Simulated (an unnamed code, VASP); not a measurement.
# RbCrCl3: VASP beside the unnamed code, part 2 of 2

Wanted: the spread between two codes on one cell, functional and k mesh. The cell is generated by rule, not measured, and may not be a known phase. The cell is taken from a series of runs on this material, whose earlier steps may have relaxed, scaled, displaced or heated it; both programs get it as it stands.

VASP 6.6.1 and the unnamed code.

So far: Starting point; VASP: relaxation of cell and atoms, LDA.

The structure was built from a prototype and need not be the compound's stable phase.

### 3. The unnamed code: relaxation of cell and atoms, LDA

Level of this step: the unnamed code beside VASP: Kohn-Sham DFT, plane waves, LDA (unnamed code).

The unnamed code runs on its default PAW (the set named soft_2) files.

The same cell, functional (in two slightly different forms), mesh and smearing now go to the unnamed code, which takes its cutoff from its data sets.

Contents of input.yaml:

```yaml
crystal:
  lattice:
    - [5.1678, 0.0, 0.0]
    - [0.0, 5.1678, 0.0]
    - [0.0, 0.0, 5.1678]
  atoms:
    - { symbol: Rb, position: [0.0, 0.0, 0.0] }
    - { symbol: Cr, position: [0.5, 0.5, 0.5] }
    - { symbol: Cl, position: [0.5, 0.5, 0.0] }
    - { symbol: Cl, position: [0.5, 0.0, 0.5] }
    - { symbol: Cl, position: [0.0, 0.5, 0.5] }
kpoints:
  mp_grid: { grid: [4, 4, 4] }
hamiltonian:
  xc: lda
scf:
  occupations: { method: fermi_dirac, width: 0.02 }
relax:
  f_tol: 0.01
  max_steps: 80
  cell: {}
```

On the command line:

```sh
> dft run input.yaml --threads 4 --pin off --max-ram 9216MiB --backend cpu --events-out ev --progress --plain --runs-dir out
```

Numbers of over 12 decimals in the logs are rounded to 6 here.

Log:

```text
Engine: dft, aarch64-unknown-linux-gnu
Pseudopotentials: kind: paw
Pseudopotential: Rb, paw, valence charge 9, recommended cutoff 420 eV (normal), Rb.paw
Pseudopotential: Cr, paw, valence charge 14, recommended cutoff 420 eV (normal), Cr.paw
Pseudopotential: Cl, paw, valence charge 7, recommended cutoff 420 eV (normal), Cl.paw
Functional definition: SPW92
  exchange = slater_x
  correlation = pw_c
Crystal: 5 atoms, lattice volume = 138.012 Å³
Basis set: ecut = 420 eV, 2721 PW (Γ)
Bands: 27, of which v1, the nominal top of the filled ones, is band 22 counted from 1 (21 counted from 0)
Symmetry: 48 space group operations
Space group: Pm-3m (ITA 221), of the structure as read, at distance tolerance 5.2e-5 Å
k-points: 10 of 64
Non-local potential: Rb, projectors of the file, l = 0: 3, l = 1: 2, l = 2: 2
Non-local potential: Cr, projectors of the file, l = 0: 3, l = 1: 2, l = 2: 3, l = 3: 1
Non-local potential: Cl, projectors of the file, l = 0: 2, l = 1: 2, l = 2: 2
PAW form: soft (Blöchl's): semilocal exchange-correlation on the pseudo side does not see the compensation charge
PAW frozen core: Rb, regenerated for the run's functional, and the local potential with it (the file was generated under x = pbe(κ = 0.804, μ = 0.219515), c = pbe(β = 0.066725))
PAW frozen core: Cr, regenerated for the run's functional, and the local potential with it (the file was generated under x = pbe(κ = 0.804, μ = 0.219515), c = pbe(β = 0.066725))
PAW frozen core: Cl, regenerated for the run's functional, and the local potential with it (the file was generated under x = pbe(κ = 0.804, μ = 0.219515), c = pbe(β = 0.066725))
PAW one-centre angular grid: Rb, 110 points (default); XC on 64 Gauss nodes
PAW one-centre angular grid: Cr, 590 points (default); XC on 64 Gauss nodes
PAW one-centre angular grid: Cl, 110 points (default); XC on 64 Gauss nodes
Initial density: superposition of atomic densities (neutral atoms: chi_scale 0, normalization atom), corrected by the library's trained network
Initial wavefunctions: pseudopotential atomic-orbital guess
Functional: x = slater, c = lda
SCF iter   1: F=—  HF=-9629.817239 eV  |F-HF|=—  |Δ(HF+E_count)|=         —  Δρ=1.88e-2  dr2=2.23e-1  ethr=1.77e-3  ⟨swp⟩=7.5  Hψ=1185  notcnv=0
preconditioner: auto → LDOS  [metal: Δε(μ)=0.021 eV  Ē_g=8.682 eV  σ=0.020 eV  W_gap=0.25  n_scr=26 (ndim 8)  ℏωp=18.4 eV  f_vac=0.048  D(μ)=19.78/eV (n_scr^D=304)  β→1.0]
SCF iter   2: F=—  HF=-9629.783740 eV  |F-HF|=—  |Δ(HF+E_count)|=   3.35e-2  Δρ=1.10e-2  dr2=6.63e-2  ethr=5.06e-4  ⟨swp⟩=2.7  Hψ=574  notcnv=0
SCF iter   3: F=—  HF=-9629.770745 eV  |F-HF|=—  |Δ(HF+E_count)|=   1.30e-2  Δρ=3.25e-3  dr2=2.39e-2  ethr=1.51e-4  ⟨swp⟩=2.1  Hψ=348  notcnv=0
SCF iter   4: F=—  HF=-9629.768789 eV  |F-HF|=—  |Δ(HF+E_count)|=   1.96e-3  Δρ=2.65e-3  dr2=1.21e-2  ethr=5.42e-5  ⟨swp⟩=1.9  Hψ=291  notcnv=0
SCF iter   5: F=—  HF=-9629.766725 eV  |F-HF|=—  |Δ(HF+E_count)|=   2.06e-3  Δρ=7.31e-4  dr2=1.17e-3  ethr=2.75e-5  ⟨swp⟩=2.0  Hψ=329  notcnv=0
SCF iter   6: F=—  HF=-9629.766568 eV  |F-HF|=—  |Δ(HF+E_count)|=   1.57e-4  Δρ=2.23e-4  dr2=6.60e-5  ethr=2.65e-6  ⟨swp⟩=2.0  Hψ=356  notcnv=0
SCF iter   7: F=—  HF=-9629.766577 eV  |F-HF|=—  |Δ(HF+E_count)|=   8.50e-6  Δρ=3.01e-5  dr2=1.33e-6  ethr=1.50e-7  ⟨swp⟩=2.0  Hψ=497  notcnv=0
SCF iter   8: F=-9629.766577 eV  HF=-9629.766577 eV  |F-HF|=5.27e-9  |Δ(HF+E_count)|=   3.04e-9  Δρ=4.48e-6  dr2=1.99e-8  ethr=2.27e-10  ⟨swp⟩=3.1  Hψ=1134  notcnv=0
SCF 1 converged in 8 iterations: F = -9629.766577 eV  dr2 = 1.99e-8
  greatest PAW one-centre occupation: 1.000 electrons in one spin orbital (limit 2), on the Cr atom at site 1 (counted from 0), in its partial waves of l = 0
relax step   1: F+E_penalty+E_count = -9629.76657651 eV  Δ(F+E_penalty+E_count) = +0.000e0 eV  max|allowed force component| = 2.265e-28 eV/Å  Δτ_max = 0.0000 Å  P = -9.146 GPa  Ω = 138.012 Å³  (8 SCF iters, dr2 threshold 1.00e-7 eV, accepted)
[...]
relax step   3: F+E_penalty+E_count = -9631.22878715 eV  Δ(F+E_penalty+E_count) = -4.650e-1 eV  max|allowed force component| = 2.030e-29 eV/Å  Δτ_max = 0.0000 Å  P = -0.540 GPa  Ω = 101.452 Å³  energy of the carried Pulay correction = +3.595e-3 eV  (6 SCF iters, dr2 threshold 5.00e-7 eV, accepted)
[...]
relax step   4: F+E_penalty+E_count = -9631.23023679 eV  Δ(F+E_penalty+E_count) = -1.450e-3 eV  max|allowed force component| = 2.179e-29 eV/Å  Δτ_max = 0.0000 Å  P = +0.209 GPa  Ω = 100.219 Å³  energy of the carried Pulay correction = +3.736e-3 eV  (6 SCF iters, dr2 threshold 5.00e-7 eV, accepted)
[...]
relax step   5: F+E_penalty+E_count = -9631.23041656 eV  Δ(F+E_penalty+E_count) = -1.798e-4 eV  max|allowed force component| = 5.064e-29 eV/Å  Δτ_max = 0.0000 Å  P = +0.003 GPa  Ω = 100.550 Å³  energy of the carried Pulay correction = +3.698e-3 eV  (6 SCF iters, dr2 threshold 1.09e-7 eV, accepted)
[...]
relax step   6: F+E_penalty+E_count = -9631.22844361 eV  Δ(F+E_penalty+E_count) = +1.973e-3 eV  max|allowed force component| = 2.301e-29 eV/Å  Δτ_max = 0.0000 Å  P = -0.006 GPa  Ω = 100.550 Å³  stress off target by 5.63e-3 GPa  SCF on the basis re-selected at this cell (its energy is not comparable with the rows above)  (6 SCF iters)
basis re-selected at this cell: Δ(F+E_penalty+E_count) = +1.973e-3 eV, ΔP = -0.008 GPa vs the last step (what re-selecting the basis moved, of the pressure what is left beyond the Pulay correction that the steps carried, after the strain that the cell walked since its last selection, with what the two solves' SCF thresholds leave and, on support functions, any second-order correction that the steps lacked; it is no measure of the basis error at this ecutwfc). The dense FFT grid was sized anew with the basis: this SCF ran on 32×32×32 points, the steps before it on 36×36×36, so part of this shift can come from that change (see relax.cell in the input reference). [rest of the remark cut]
SCF converged after 6 iterations
Free energy (F): -9631.228444 eV
Harris-Foulkes:  -9631.228444 eV  (|F-HF|=7.28e-12)
Internal energy: -9631.214610 eV  (E = F + TS)
E sigma→0 (E₀):  -9631.221527 eV
Entropy (-TS):   -0.013833 eV (-2.767 meV/atom)
Fermi energy:    8.575007 eV
--- Per-component energies (eV) ---
  E_band       = -338.418564
  E_kinetic    = 1026.544341
  E_local      = -3269.412147  (includes V_loc(G=0)·N_el)
  E_nonlocal   = 355.016661
  E_hartree    = 1253.615153
  E_xc         = -586.890273
  E_vxc        = -680.477541  (∫ρ·V_xc dr)
  E_paw        = -5542.309170  (= ΣΔE_a)
  E_vpaw       = -277.320976  (= ΣTr[D̂ρ^β])
  E_aug_tail   = 0.000677  (compensation charges beyond the density's cutoff)
  E_ewald      = -2868.987711
  E_core_change = 1.207859  (= ΣΔE_core)
  E_smearing   = -0.013833  (= −TS)
  E_closure    = 0.000000  (closes the sum)
  Σ components = -9631.228444   (vs F -9631.228444, Δ=0.00e0)
--- Forces (eV/Å), atoms counted from 1 ---
  atom   1  Rb     0.00000000     0.00000000    -0.00000000
  atom   2  Cr    -0.00000000     0.00000000     0.00000000
  atom   3  Cl    -0.00000000     0.00000000     0.00000000
  atom   4  Cl     0.00000000     0.00000000     0.00000000
  atom   5  Cl     0.00000000     0.00000000    -0.00000000
  max |Σ_I F_I| component: 3.22e-29 eV/Å
--- Stress (GPa, compression-positive) ---
       -0.005632       0.000000       0.000000
        0.000000      -0.005632       0.000000
        0.000000       0.000000      -0.005632
  P = ⅓ Tr σ = -0.0056 GPa (-0.056 kbar)
--- Relaxed structure (5 steps of the walk, 5 accepted, 1 SCFs on fresh bases) ---
  F+E_penalty+E_count = -9631.22844361 eV   max|allowed force component| = 2.301e-29 eV/Å   (the final SCF, on the basis selected at the relaxed cell)
  cell:  # Å, volume = 100.5497 Å³
    - [4.650078, 0, 0]
    - [0, 4.650078, 0]
    - [0, 0, 4.650078]
  atoms:
    - { symbol: Rb, position: [0, 0, 0] }
    - { symbol: Cr, position: [0.5, 0.5, 0.5] }
    - { symbol: Cl, position: [0.5, 0.5, 0] }
    - { symbol: Cl, position: [0.5, 0, 0.5] }
    - { symbol: Cl, position: [0, 0.5, 0.5] }
```

Elapsed: 3.5 s, on 4 threads of Arm Neoverse V2, shared host; peak memory 0.42 GiB.

Reading the cycles: dr2 is the Hartree energy of the density residual (eV), the measure of convergence; HF is the Harris–Foulkes estimate of the energy, which meets the free energy F at convergence.

### 4. Differences

Known differences besides the potentials themselves: the two LDA forms differ slightly; the data sets hold 44 valence electrons in the unnamed code (on its default PAW (the set named soft_2) files) and 42 in VASP; the cutoff is 420 eV in the unnamed code and 600 eV in VASP; VASP's log shows a relativistic correction to its local exchange, the unnamed code's none; the unnamed code adds a Pulay correction to the stress that steers its cell, VASP none. Total energies have different zeros and are not compared.

Both answers:

| quantity | unnamed code | VASP | difference |
| --- | --- | --- | --- |
| volume (Å³) | 100.55 | 100.74 | -0.19 % |
| edge a after relaxation, in the typed setting (Å) | 4.650 | 4.653 | -0.06 % |

### 5. Outcome

```
difference in volume (relaxation of cell and atoms, LDA) : -0.19 %
```

What this shows: The difference in volume is -0.19 % (relaxation of cell and atoms, LDA), within the 1.2 % picked in this series as the mark of a large difference, as far as the stopping tolerances let one tell. The data sets hold unlike numbers of valence electrons (44 in the unnamed code and 42 in VASP), so part of the differences may come from the potentials. How closely two codes agree says nothing of how well the functional describes the real material.

[Lines on the potential files, build, host, timing and source positions are cut from VASP's logs without a mark.]

[Logs are printed without paths, hosts, clocks, repeated set-up lines and the standing remarks that a program may print on its own settings, such as how far it seeks lower states.]

[Hosts, paths, dates, database ids (printed as entryN), source tags and the programs' standing remarks are cut or masked in the printed files.]

[VASP runs that did not converge can be left out without a line of their own.]
